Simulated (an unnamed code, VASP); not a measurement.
# Si2Ni (NiSi2 strained to the junction's net) in two plane-wave programs

One calculation is typed for both programs; each brings its own data sets. How far apart do they land? The cell is generated by rule, not measured, and may not be a known phase. Of the first pair: The structure shown is the start of the unnamed-code relaxation below; VASP solves that cell, so the two are compared at the walk's first step.

Method: plane waves, with VASP 6.6.1 beside it; PBE, in the unnamed code.

**1. The structure**

The structure is trigonal, space group R-3m (No. 166). The conventional cell has a = 3.868 Å, b = 3.868 Å, c = 9.356 Å, α = 90.00°, β = 90.00°, γ = 120.00°. Si has 4 Ni at 2.34 to 2.37 Å nearest. Ni has 8 Si at 2.34 to 2.37 Å nearest. Farther neighbours are not listed.

**2. The unnamed code: relaxation, PBE**

The unnamed code runs on its default PAW (the set named soft_2) files.

The two programs are compared at the cell with which this relaxation starts, whose forces are those of its first step.

File input.yaml:

```yaml
crystal:
  lattice:
    - [3.868, 0.0, 0.0]
    - [-1.934, 3.3497862618, 0.0]
    - [0.0, 0.0, 9.3563225771]
  atoms:
    - { symbol: Si, position: [0.0, 0.0, 0.0] }
    - { symbol: Ni, position: [0.3333333333, 0.6666666667, 0.0833333333] }
    - { symbol: Si, position: [0.6666666667, 0.3333333333, 0.1666666667] }
    - { symbol: Si, position: [0.3333333333, 0.6666666667, 0.3333333333] }
    - { symbol: Ni, position: [0.6666666667, 0.3333333333, 0.4166666667] }
    - { symbol: Si, position: [0.0, 0.0, 0.5] }
    - { symbol: Si, position: [0.6666666667, 0.3333333333, 0.6666666667] }
    - { symbol: Ni, position: [0.0, 0.0, 0.75] }
    - { symbol: Si, position: [0.3333333333, 0.6666666667, 0.8333333333] }
kpoints:
  mp_grid: { grid: [12, 12, 3] }
scf:
  occupations: { method: fermi_dirac, width: 0.1 }
  max_iter: 150
hamiltonian:
  xc: pbe
relax:
  f_tol: 0.01
  max_steps: 40
  cell: { fix: [a, b, angles] }
```

Launch:

```
> dft run input.yaml --threads 8 --pin off --max-ram 24576MiB --backend cpu --events-out ev --progress --plain --runs-dir out
```

Numbers of over 12 decimals in the logs are rounded to 6 here.

Log:

```text
Engine: dft, aarch64-unknown-linux-gnu
Pseudopotentials: kind: paw
Pseudopotential: Si, paw, valence charge 4, recommended cutoff 420 eV (normal), Si.paw
Pseudopotential: Ni, paw, valence charge 18, recommended cutoff 420 eV (normal), Ni.paw
Functional definition: PBE
  parameter kappa = 0.804
  parameter beta = 0.066725
  exchange = pbe_x(kappa = kappa, mu = beta*pi^2/3)
  correlation = pbe_c(beta = beta)
Crystal: 9 atoms, lattice volume = 121.230 Å³
Basis set: ecut = 420 eV, 2359 PW (Γ), exchange–correlation on 54×54×128 points (8 copies of the dense FFT grid, shifted against one another)
Bands: 48, of which v1, the nominal top of the filled ones, is band 39 counted from 1 (38 counted from 0)
Symmetry: 36 space group operations
Space group: R-3m (ITA 166), of the structure as read, at distance tolerance 4.9e-5 Å
k-points: 50 of 432
Non-local potential: Si, projectors of the file, l = 0: 2, l = 1: 2, l = 2: 2
Non-local potential: Ni, projectors of the file, l = 0: 3, l = 1: 2, l = 2: 3, l = 3: 1
PAW form: soft (Blöchl's): semilocal exchange-correlation on the pseudo side does not see the compensation charge
PAW one-centre angular grid: Si, 110 points (default); XC on 64 Gauss nodes
PAW one-centre angular grid: Ni, 590 points (default); XC on 64 Gauss nodes
Initial density: superposition of atomic densities (neutral atoms: chi_scale 0, normalization atom), corrected by the library's trained network
Initial wavefunctions: pseudopotential atomic-orbital guess
Functional: x = pbe(κ = 0.804, μ = 0.219515), c = pbe(β = 0.066725)
SCF iter   1: F=—  HF=-21337.238362 eV  |F-HF|=—  |Δ(HF+E_count)|=         —  Δρ=1.01e-2  dr2=8.93e-2  ethr=1.77e-3  ⟨swp⟩=7.8  Hψ=10264  notcnv=0  defer=3
preconditioner: auto → Kerker (q_TF=auto, 2.535 Å⁻¹)  [metal: Δε(μ)=0.010 eV  Ē_g=7.271 eV  σ=0.100 eV  W_gap=0.02  n_scr=36 (ndim 8)  ℏωp=24.8 eV  f_vac=0.000  D(μ)=2.90/eV (n_scr^D=24)]
SCF iter   2: F=—  HF=-21337.230163 eV  |F-HF|=—  |Δ(HF+E_count)|=   8.20e-3  Δρ=4.17e-3  dr2=1.82e-2  ethr=1.14e-4  ⟨swp⟩=1.9  Hψ=2976  notcnv=0  defer=3
SCF iter   3: F=—  HF=-21337.228253 eV  |F-HF|=—  |Δ(HF+E_count)|=   1.91e-3  Δρ=5.35e-4  dr2=2.43e-4  ethr=2.33e-5  ⟨swp⟩=1.4  Hψ=2577  notcnv=0  defer=4
SCF iter   4: F=—  HF=-21337.228391 eV  |F-HF|=—  |Δ(HF+E_count)|=   1.38e-4  Δρ=1.89e-4  dr2=5.88e-5  ethr=3.12e-7  ⟨swp⟩=2.0  Hψ=4348  notcnv=0  defer=4
SCF iter   5: F=—  HF=-21337.228382 eV  |F-HF|=—  |Δ(HF+E_count)|=   8.84e-6  Δρ=2.15e-4  dr2=3.87e-5  ethr=7.54e-8  ⟨swp⟩=2.0  Hψ=3723  notcnv=0  defer=4
SCF iter   6: F=—  HF=-21337.228384 eV  |F-HF|=—  |Δ(HF+E_count)|=   2.04e-6  Δρ=5.18e-5  dr2=3.87e-6  ethr=4.97e-8  ⟨swp⟩=2.3  Hψ=3418  notcnv=0  defer=4
SCF iter   7: F=—  HF=-21337.228386 eV  |F-HF|=—  |Δ(HF+E_count)|=   1.87e-6  Δρ=1.22e-5  dr2=2.29e-7  ethr=4.97e-9  ⟨swp⟩=2.0  Hψ=3577  notcnv=0  defer=4
SCF iter   8: F=-21337.228386 eV  HF=-21337.228386 eV  |F-HF|=3.54e-9  |Δ(HF+E_count)|=   1.46e-7  Δρ=2.66e-6  dr2=1.30e-8  ethr=1.28e-10  ⟨swp⟩=4.1  Hψ=8470  notcnv=0
SCF 1 converged in 8 iterations: F = -21337.228386 eV  dr2 = 1.30e-8
  greatest PAW one-centre occupation: 1.000 electrons in one spin orbital (limit 2), on the Ni atom at site 7 (counted from 0), in its partial waves of l = 1
relax step   1: F+E_penalty+E_count = -21337.22838603 eV  Δ(F+E_penalty+E_count) = +0.000e0 eV  max|allowed force component| = 6.706e-2 eV/Å  Δτ_max = 0.0000 Å  P = -0.190 GPa  Ω = 121.230 Å³  fix = [a, b, alpha, beta, gamma]  reactions: a -1.567, b -1.567 GPa  (8 SCF iters, dr2 threshold 1.00e-7 eV, accepted)
[...]
relax step   3: F+E_penalty+E_count = -21337.23644019 eV  Δ(F+E_penalty+E_count) = -1.937e-3 eV  max|allowed force component| = 8.194e-3 eV/Å  Δτ_max = 0.0003 Å  P = -1.452 GPa  Ω = 122.304 Å³  energy of the carried Pulay correction = -2.834e-4 eV  fix = [a, b, alpha, beta, gamma]  reactions: a -2.205, b -2.205 GPa  (6 SCF iters, dr2 threshold 9.00e-7 eV, accepted)
[...]
relax step   4: F+E_penalty+E_count = -21337.23645562 eV  Δ(F+E_penalty+E_count) = -1.543e-5 eV  max|allowed force component| = 2.820e-3 eV/Å  Δτ_max = 0.0005 Å  P = -1.463 GPa  Ω = 122.312 Å³  energy of the carried Pulay correction = -2.855e-4 eV  fix = [a, b, alpha, beta, gamma]  reactions: a -2.195, b -2.195 GPa  (6 SCF iters, dr2 threshold 6.79e-9 eV, accepted)
[...]
relax step   5: F+E_penalty+E_count = -21337.23676253 eV  Δ(F+E_penalty+E_count) = -3.069e-4 eV  max|allowed force component| = 2.761e-3 eV/Å  Δτ_max = 0.0000 Å  P = -1.461 GPa  Ω = 122.312 Å³  fix = [a, b, alpha, beta, gamma]  reactions: a -2.195, b -2.195 GPa  stress off target by 6.86e-3 GPa on what of the cell is left free  SCF on the basis re-selected at this cell (its energy is not comparable with the rows above)  (6 SCF iters)
basis re-selected at this cell: Δ(F+E_penalty+E_count) = -3.069e-4 eV, ΔP = +0.001 GPa vs the last step (what re-selecting the basis moved, of the pressure what is left beyond the Pulay correction that the steps carried, after the strain that the cell walked since its last selection, with what the two solves' SCF thresholds leave and, on support functions, any second-order correction that the steps lacked; it is no m [...]
SCF converged after 6 iterations
Free energy (F): -21337.236763 eV
Harris-Foulkes:  -21337.236763 eV  (|F-HF|=7.28e-12)
Internal energy: -21337.144225 eV  (E = F + TS)
E sigma→0 (E₀):  -21337.190494 eV
Entropy (-TS):   -0.092538 eV (-10.282 meV/atom)
Fermi energy:    12.679644 eV
--- Per-component energies (eV) ---
  E_band       = -1063.826141
  E_kinetic    = 1105.675915
  E_local      = -14842.138710  (includes V_loc(G=0)·N_el)
  E_nonlocal   = 2039.091168
  E_hartree    = 6414.091750
  E_xc         = -595.538393
  E_vxc        = -622.409161  (∫ρ·V_xc dr)
  E_paw        = -7954.604385  (= ΣΔE_a)
  E_vpaw       = -1572.230784  (= ΣTr[D̂ρ^β])
  E_aug_tail   = 0.001460  (compensation charges beyond the density's cutoff)
  E_ewald      = -7503.723030
  E_smearing   = -0.092538  (= −TS)
  E_closure    = 0.000000  (closes the sum)
  Σ components = -21337.236763   (vs F -21337.236763, Δ=0.00e0)
--- Forces (eV/Å), atoms counted from 1 ---
  atom   1  Si     0.00000000    -0.00000000     0.00276068
  atom   2  Ni     0.00000000     0.00000000     0.00000000
  atom   3  Si    -0.00000000     0.00000000    -0.00276068
  atom   4  Si     0.00000000    -0.00000000     0.00276068
  atom   5  Ni    -0.00000000     0.00000000    -0.00000000
  atom   6  Si     0.00000000     0.00000000    -0.00276068
  atom   7  Si    -0.00000000    -0.00000000     0.00276068
  atom   8  Ni    -0.00000000    -0.00000000     0.00000000
  atom   9  Si     0.00000000     0.00000000    -0.00276068
  max |Σ_I F_I| component: 7.40e-17 eV/Å
--- Stress (GPa, compression-positive) ---
       -2.195251      -0.000000      -0.000000
        0.000000      -2.195251      -0.000000
       -0.000000       0.000000       0.006857
  P = ⅓ Tr σ = -1.4612 GPa (-14.612 kbar)
--- Relaxed structure (4 steps of the walk, 4 accepted, 1 SCFs on fresh bases) ---
  F+E_penalty+E_count = -21337.23676253 eV   max|allowed force component| = 2.761e-3 eV/Å   (the final SCF, on the basis selected at the relaxed cell)
  cell:  # Å, volume = 122.3124 Å³
    - [3.868000, 0, 0]
    - [-1.934000, 3.349786, 0]
    - [0, 0, 9.439892]
  atoms:
    - { symbol: Si, position: [0, 0, -0.000118574] }
    - { symbol: Ni, position: [0.333333, 0.666667, 0.083333] }
    - { symbol: Si, position: [0.666667, 0.333333, 0.166785] }
    - { symbol: Si, position: [0.333333, 0.666667, 0.333215] }
    - { symbol: Ni, position: [0.666667, 0.333333, 0.416667] }
    - { symbol: Si, position: [0, 0, 0.500119] }
    - { symbol: Si, position: [0.666667, 0.333333, 0.666548] }
    - { symbol: Ni, position: [0, 0, 0.750000] }
    - { symbol: Si, position: [0.333333, 0.666667, 0.833452] }
```

Wall time 13 s (8 threads of Arm Neoverse V1, shared host); peak memory 0.75 GiB.

**3. VASP: single point, PBE, start cell, pair 1**

The same cell, functional, mesh and smearing now go to VASP, with its own data sets.

Lines of VASP's logs that name or quote its potential files are left out.

File INCAR:

```
SYSTEM = Si2Ni
PREC = Accurate
ENCUT = 520
EDIFF = 1E-06
NELM = 120
ISMEAR = -1
SIGMA = 0.1
LREAL = .FALSE.
ALGO = Normal
GGA = PE
NBANDS = 36
LASPH = .TRUE.
LORBIT = 11
LWAVE = .FALSE.
LCHARG = .FALSE.
ISIF = 2
GGA_COMPAT = .FALSE.
KPAR = 2
```

File POSCAR:

```
Si2Ni
1.0
    3.8680000000      0.0000000000      0.0000000000
   -1.9340000000      3.3497860000      0.0000000000
    0.0000000000      0.0000000000      9.3563230000
Si Ni
6 3
Direct
    0.0000000000      0.0000000000      0.0000000000
    0.6666666169      0.3333332338      0.1666666489
    0.3333333831      0.6666667662      0.3333332977
    0.0000000000      0.0000000000      0.4999999466
    0.6666666169      0.3333332338      0.6666665954
    0.3333333831      0.6666667662      0.8333332443
    0.3333333831      0.6666667662      0.0833333779
    0.6666666169      0.3333332338      0.4166666756
    0.0000000000      0.0000000000      0.7499999733
```

File KPOINTS:

```
Automatic mesh
0
Gamma
12 12 3
0 0 0
```

The projector-augmented-wave data sets are Si and Ni (PBE family, release 64).

Launch:

```
> mpirun -np 2 vasp_std
```

Log:

```text
[banner, memory and clock lines left out]
running    2 mpi-ranks, on    1 nodes
 distrk:  each k-point on    1 cores,    2 groups
 distr:  one band on    1 cores,    1 groups

 POSCAR found type information on POSCAR SiNi
 POSCAR found :  2 types and       9 ions
 LDA part: xc-table for (Slater+PW92), standard interpolation
 POSCAR, INCAR and KPOINTS ok, starting setup
 FFT: planning ... GRIDC
 FFT: planning ... GRID_SOFT
 FFT: planning ... GRID
 WAVECAR not read
 entering main loop
       N       E                     dE             d eps       ncg     rms          rms(c)
DAV:   1     0.334010280441E+03    0.33401E+03   -0.22806E+04  3600   0.156E+03
DAV:   2    -0.273820587586E+02   -0.36139E+03   -0.34763E+03  3612   0.345E+02
DAV:   3    -0.569085086750E+02   -0.29526E+02   -0.28334E+02  4256   0.111E+02
DAV:   4    -0.581234559383E+02   -0.12149E+01   -0.12010E+01  4456   0.207E+01
DAV:   5    -0.581634410165E+02   -0.39985E-01   -0.39938E-01  4588   0.381E+00    0.280E+01
DAV:   6    -0.721759979674E+02   -0.14013E+02   -0.17742E+02  4576   0.198E+02    0.442E+01
DAV:   7    -0.532359921133E+02    0.18940E+02   -0.44231E+01  4360   0.114E+02    0.110E+01
DAV:   8    -0.523620301695E+02    0.87396E+00   -0.15379E+01  5448   0.493E+01    0.655E+00
DAV:   9    -0.521253448624E+02    0.23669E+00   -0.22134E+00  5064   0.181E+01    0.163E+00
DAV:  10    -0.521274516886E+02   -0.21068E-02   -0.48312E-02  4656   0.215E+00    0.957E-01
DAV:  11    -0.521248163939E+02    0.26353E-02   -0.99411E-03  4100   0.457E-01    0.470E-01
DAV:  12    -0.521244237236E+02    0.39267E-03   -0.35210E-03  4672   0.857E-01    0.184E-01
DAV:  13    -0.521243627956E+02    0.60928E-04   -0.56678E-04  4556   0.382E-01    0.272E-02
DAV:  14    -0.521243664752E+02   -0.36795E-05   -0.64688E-05  4772   0.851E-02    0.253E-02
DAV:  15    -0.521243671389E+02   -0.66374E-06   -0.43724E-06  4012   0.138E-02
   1 F= -.52124367E+02 E0= -.52077060E+02  d E =-.946142E-01
```

(Part 1 of 2 ends here.)

[Lines on the potential files, build, host, timing and source positions are cut from VASP's logs without a mark.]

[Logs are printed without paths, hosts, clocks, repeated set-up lines and the standing remarks that a program may print on its own settings, such as how far it seeks lower states.]

[Hosts, paths, dates, database ids (printed as entryN), source tags and the programs' standing remarks are cut or masked in the printed files.]

[VASP runs that did not converge can be left out without a line of their own.]
